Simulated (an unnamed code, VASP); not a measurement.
**PN: VASP beside the unnamed code**

One calculation is typed for both programs; each brings its own data sets. How far apart do they land? The cell is generated by rule, not measured, and may not be a known phase. The cell is taken from a series of runs on this material, whose earlier steps may have relaxed, scaled, displaced or heated it; both programs get it as it stands.

Method: plane waves, with VASP 6.6.1 beside it; PBEsol, in the unnamed code.

The structure was built from a prototype and need not be the compound's stable phase.

## 1. The structure

It takes space group R3m (No. 160, trigonal). Conventional cell: a = 2.699 Å, b = 2.699 Å, c = 14.509 Å, α = 90.00°, β = 90.00°, γ = 120.00°. Nearest to P lie 3 N at 1.78 Å. N has 3 P at 1.78 Å nearest. Farther neighbours and most contacts between anions are not listed.

## 2. The unnamed code: zone-centre phonons, PBEsol

The unnamed code runs on its default PAW (the set named soft_2) files.

Second derivatives magnify differences that forces hide, and they need a tight electronic threshold.

The input, input.yaml:

```yaml
crystal:
  lattice:
    - [1.3497148148, 0.7792582117, 4.8364034719]
    - [-1.3497148148, 0.7792582117, 4.8364034719]
    - [0.0, -1.5585164234, 4.8364034719]
  atoms:
    - { symbol: P, position: [0.5416012237, 0.5416012237, 0.5416012237] }
    - { symbol: "N", position: [0.9349047494, 0.9349047494, 0.9349047494] }
kpoints:
  mp_grid: { grid: [12, 12, 12] }
hamiltonian:
  xc: pbesol
scf:
  occupations: { method: fixed }
output:
  eigenvalues: true
phonons:
  method: dfpt
  dielectric: true
  rigid_motions: translations
  raman: true
```

The run is started by

```sh
$ dft run input.yaml --threads 4 --pin off --max-ram 7168MiB --backend cpu --events-out ev --progress --plain --runs-dir out
```

Numbers of over 12 decimals in the logs are rounded to 6 here.

The program printed:

```text
Engine: dft, aarch64-unknown-linux-gnu
Pseudopotentials: kind: paw
Pseudopotential: P, paw, valence charge 5, recommended cutoff 420 eV (normal), P.paw
Pseudopotential: N, paw, valence charge 5, recommended cutoff 420 eV (normal), N.paw
Functional definition: PBEsol
  exchange = pbesol_x
  correlation = pbesol_c
Crystal: 2 atoms, lattice volume = 30.521 Å³
Basis set: ecut = 420 eV, 611 PW (Γ), exchange–correlation on 72×72×72 points (8 copies of the dense FFT grid, shifted against one another)
Bands: 9, of which v1, the nominal top of the filled ones, is band 5 counted from 1 (4 counted from 0)
Symmetry: 6 space group operations
k-points: 476 of 1728 (irreducible under 2 space group operations, time reversal used)
Non-local potential: P, projectors of the file, l = 0: 2, l = 1: 2, l = 2: 2
Non-local potential: N, projectors of the file, l = 0: 2, l = 1: 2, l = 2: 1
PAW form: soft (Blöchl's): semilocal exchange-correlation on the pseudo side does not see the compensation charge
PAW frozen core: P, regenerated for the run's functional, and the local potential with it (the file was generated under x = pbe(κ = 0.804, μ = 0.219515), c = pbe(β = 0.066725))
PAW frozen core: N, regenerated for the run's functional, and the local potential with it (the file was generated under x = pbe(κ = 0.804, μ = 0.219515), c = pbe(β = 0.066725))
PAW one-centre angular grid: P, 110 points (default); XC on 64 Gauss nodes
PAW one-centre angular grid: N, 110 points (default); XC on 64 Gauss nodes
Initial density: superposition of atomic densities (neutral atoms: chi_scale 0, normalization atom), corrected by the library's trained network
Initial wavefunctions: pseudopotential atomic-orbital guess
Functional: x = pbesol(κ = 0.804, μ = 0.123457), c = pbesol(β = 0.046)
SCF iter   1: F=—  HF=-1118.143128 eV  |F-HF|=—  |Δ(HF+E_count)|=         —  Δρ=1.19e-2  dr2=4.07e-2  ethr=1.77e-3  ⟨swp⟩=5.3  Hψ=30571  notcnv=0  defer=924
preconditioner: auto → none  [insulator: Δε(μ)=1.493 eV  Ē_g=14.320 eV  n_scr=2 (ndim 8)  ℏωp=21.3 eV  f_vac=0.151  ε∞_Penn≈3.2]
SCF iter   2: F=—  HF=-1118.131888 eV  |F-HF|=—  |Δ(HF+E_count)|=   1.12e-2  Δρ=4.48e-3  dr2=5.70e-3  ethr=4.07e-4  ⟨swp⟩=2.7  Hψ=10675  notcnv=0  defer=945
SCF iter   3: F=—  HF=-1118.131425 eV  |F-HF|=—  |Δ(HF+E_count)|=   4.62e-4  Δρ=2.67e-3  dr2=2.59e-3  ethr=5.70e-5  ⟨swp⟩=3.1  Hψ=7500  notcnv=0  defer=945
SCF iter   4: F=—  HF=-1118.130956 eV  |F-HF|=—  |Δ(HF+E_count)|=   4.70e-4  Δρ=9.06e-4  dr2=1.14e-4  ethr=2.59e-5  ⟨swp⟩=2.9  Hψ=7134  notcnv=0  defer=945
SCF iter   5: F=—  HF=-1118.131002 eV  |F-HF|=—  |Δ(HF+E_count)|=   4.61e-5  Δρ=1.57e-4  dr2=2.86e-6  ethr=1.14e-6  ⟨swp⟩=2.6  Hψ=6977  notcnv=0  defer=938
SCF iter   6: F=—  HF=-1118.131006 eV  |F-HF|=—  |Δ(HF+E_count)|=   4.03e-6  Δρ=1.54e-5  dr2=4.61e-8  ethr=2.86e-8  ⟨swp⟩=2.4  Hψ=6351  notcnv=0  defer=920
SCF iter   7: F=—  HF=-1118.131006 eV  |F-HF|=—  |Δ(HF+E_count)|=   4.82e-7  Δρ=3.50e-6  dr2=1.71e-9  ethr=4.61e-10  ⟨swp⟩=2.1  Hψ=6374  notcnv=0  defer=898
SCF iter   8: F=-1118.131006 eV  HF=-1118.131006 eV  |F-HF|=4.05e-11  |Δ(HF+E_count)|=   1.90e-9  Δρ=3.19e-7  dr2=1.91e-11  ethr=1.00e-12  ⟨swp⟩=10.0  Hψ=36356  notcnv=0
SCF 1 converged in 8 iterations: F = -1118.131006 eV  dr2 = 1.91e-11
  greatest PAW one-centre occupation: 0.809 electrons in one spin orbital (limit 2), on the N atom at site 1 (counted from 0), in its partial waves of l = 0
NSCF: frozen V_eff on 5 k-points
DFPT response loops at Γ: preconditioner auto → Resta (q_TF=auto, 2.265 Å⁻¹)  ε∞=6.4 (no band partly filled); β = 1.00, the filter's whole step (`scf.mixing.beta` (0.50) is not read by the response loops at its default; to damp them type it under 1.00, their step now; it binds the ground state too); Broyden in place of MSR1
── the response to a field inside a basis, on 14×14×14 k-points: an SCF that follows is theirs, and a resumed run solves both again ──
Bands: 6, of which v1, the nominal top of the filled ones, is band 5 counted from 1 (4 counted from 0)
k-points: 280
Initial density: handed on by an earlier stage of this run
Initial wavefunctions: pseudopotential atomic-orbital guess (no wavefunctions were taken with the density)
Eigensolver: Dense (280 Hₖ)
SCF iter   1: F=—  HF=-1118.133552 eV  |F-HF|=—  |Δ(HF+E_count)|=         —  Δρ=3.59e-4  dr2=5.49e-6  ethr=1.00e-1
preconditioner: auto → none  [insulator: Δε(μ)=1.475 eV  Ē_g=10.787 eV  n_scr=2 (ndim 8)  ℏωp=21.3 eV  f_vac=0.142  ε∞_Penn≈4.9]
SCF iter   2: F=—  HF=-1118.133558 eV  |F-HF|=—  |Δ(HF+E_count)|=   5.61e-6  Δρ=1.77e-4  dr2=2.41e-6  ethr=5.49e-8
SCF iter   3: F=—  HF=-1118.133560 eV  |F-HF|=—  |Δ(HF+E_count)|=   1.88e-6  Δρ=9.23e-5  dr2=1.59e-6  ethr=2.41e-8
SCF iter   4: F=—  HF=-1118.133560 eV  |F-HF|=—  |Δ(HF+E_count)|=   4.80e-8  Δρ=1.08e-5  dr2=1.20e-8  ethr=1.59e-8
SCF iter   5: F=—  HF=-1118.133560 eV  |F-HF|=—  |Δ(HF+E_count)|=   7.21e-9  Δρ=2.34e-6  dr2=4.91e-10  ethr=1.20e-10
SCF iter   6: F=-1118.133560 eV  HF=-1118.133560 eV  |F-HF|=2.27e-12  |Δ(HF+E_count)|=  3.44e-10  Δρ=2.26e-7  dr2=7.34e-12  ethr=4.91e-12
SCF 1 converged in 6 iterations: F = -1118.133560 eV  dr2 = 7.34e-12
DFPT response loops at Γ: mixed as the last ones told, above
DFPT response loops at Γ: mixed as the last ones told, above
SCF converged after 8 iterations
Free energy (F): -1118.131006 eV
Harris-Foulkes:  -1118.131006 eV  (|F-HF|=4.05e-11)
Internal energy: -1118.131006 eV  (E = F + TS)
E sigma→0 (E₀):  -1118.131006 eV
Fermi energy:    4.698459 eV
--- Per-component energies (eV) ---
  E_band       = -29.545553
  E_kinetic    = 203.251122
  E_local      = -513.471658  (includes V_loc(G=0)·N_el)
  E_nonlocal   = 79.305983
  E_hartree    = 182.558864
  E_xc         = -121.029461
  E_vxc        = -137.327502  (∫ρ·V_xc dr)
  E_paw        = -676.200802  (= ΣΔE_a)
  E_vpaw       = -26.421355  (= ΣTr[D̂ρ^β])
  E_aug_tail   = 0.000092  (compensation charges beyond the density's cutoff)
  E_ewald      = -272.619341
  E_core_change = 0.074195  (= ΣΔE_core)
  E_smearing   = -0.000000  (= −TS)
  E_closure    = 0.000000  (closes the sum)
  Σ components = -1118.131006   (vs F -1118.131006, Δ=0.00e0)
--- Band table (eV; the first three rows and the last of 476) ---
  k-point 0: bands = ["-15.4042", "-3.4405", "2.0824", "2.0824", "3.0094", "9.6234", "11.4009", "11.4009", "13.6312"]
  k-point 1: bands = ["-15.2579", "-3.3124", "1.2641", "1.8895", "3.2100", "10.0450", "11.0106", "11.6481", "13.5682"]
  k-point 2: bands = ["-14.8256", "-2.9815", "-0.4038", "1.4165", "3.5646", "9.4270", "11.3699", "12.1637", "13.5432"]
  k-point 475: bands = ["-15.3919", "-3.7495", "2.0820", "2.0820", "4.1347", "9.4000", "11.3892", "11.3892", "12.0688"]
--- Phonons (Γ-DFPT): 4 representative perturbations + reference, on 476 of 1728 k-points (Σ response iterations 12) ---
  k mesh reduced under 2 symmetry operations, with k and −k counted as one. Each operation leaves every solved perturbation unchanged. A smaller set is not considered because the run solves the response to a homogeneous field
  ASR residual: 9.672e-5 → 0.000e0 eV/Å²; symmetrization residual: 3.055e-6 eV/Å²
  ASR residual per site (eV/Å²): 8.56e-5 9.67e-5
  Γ frequencies (cm⁻¹): 0.00 0.00 0.00 631.26 631.26 766.19
  ε∞ (high-frequency dielectric tensor):
        7.719330     0.000000     0.000000
        0.000000     7.719330     0.000000
        0.000000     0.000000     2.581659
  ε⁰ (static dielectric tensor: ions relaxed, cell fixed):
       10.499773     0.000000     0.000000
        0.000000    10.499773     0.000000
        0.000000     0.000000     2.707505
  ε⁰ − ε∞ (ionic part):
        2.780443     0.000000     0.000000
        0.000000     2.780443    -0.000000
        0.000000    -0.000000     0.125846
  softest optical mode at Γ: 631.26 cm⁻¹; the repairs (sum rule, projections) moved no ω² at Γ by more than (1.49 cm⁻¹)²
  Born effective charges Z* (e; rows j = field, columns β = displacement):
    site 0:
         2.57461    0.00000    0.00000
         0.00000    2.57461    0.00000
         0.00000    0.00000    0.66482
    site 1:
        -2.57461    0.00000    0.00000
         0.00000   -2.57461   -0.00000
        -0.00000   -0.00000   -0.66482
  Z* charge neutrality: 8.195e-4 e pre-enforcement
  solved inside a basis spanned on kpoints, on 14×14×14 k-points transformed towards the longest dipole: ε∞ is read to err by 2.4e-2, Z* by 1.0e-2 e (field_mesh: kpoints solves on kpoints); Z* is corrected for what the basis lacks
  Raman tensors (in the event stream and the table raman_tensors.tsv): an entry may err by 2.0e-1 Å², one of the second-order susceptibility by 2.2e-1 pm/V (basis, points and sum rule); their sum over the sites missed zero by 4.997e-5 Å² ahead of its enforcement
  optical modes at Γ without the LO–TO term, one row a degenerate level:
      ω (cm⁻¹)  modes    IR ((D/Å)²/amu)  static Raman (Å⁴/amu)  depolarisation
        631.26      2            31.7106               187.1370           0.750
        766.19      1             1.0572               858.8465           0.084
  optical modes at Γ + LO–TO along q̂ = [1.0000, 0.0000, 0.0000]:
      ω (cm⁻¹)  modes    IR ((D/Å)²/amu)  static Raman (Å⁴/amu)  depolarisation
        631.26      1            15.8553                93.5685           0.750
        736.23      1            15.8553               156.6109           0.750
        766.19      1             1.0572               858.8465           0.084
  optical modes at Γ + LO–TO along q̂ = [0.0000, 1.0000, 0.0000]:
      ω (cm⁻¹)  modes    IR ((D/Å)²/amu)  static Raman (Å⁴/amu)  depolarisation
        631.26      1            15.8553                93.5685           0.750
        736.23      1            15.8553               156.6109           0.750
        766.19      1             1.0572               858.8465           0.084
  optical modes at Γ + LO–TO along q̂ = [0.0000, 0.0000, 1.0000]:
      ω (cm⁻¹)  modes    IR ((D/Å)²/amu)  static Raman (Å⁴/amu)  depolarisation
        631.26      2            31.7106               187.1370           0.750
        784.65      1             1.0572               932.8240           0.077
```

It took 1.9 min on 4 threads of Arm Neoverse V1, shared host; peak memory 1.1 GiB.

The column dr2 measures how far the density is from self-consistency, as an energy; F and HF (Harris–Foulkes) agree once it is small.

(Part 1 of 2 ends here.)

[Lines on the potential files, build, host, timing and source positions are cut from VASP's logs without a mark.]

[Logs are printed without paths, hosts, clocks, repeated set-up lines and the standing remarks that a program may print on its own settings, such as how far it seeks lower states.]

[Hosts, paths, dates, database ids (printed as entryN), source tags and the programs' standing remarks are cut or masked in the printed files.]

[VASP runs that did not converge can be left out without a line of their own.]
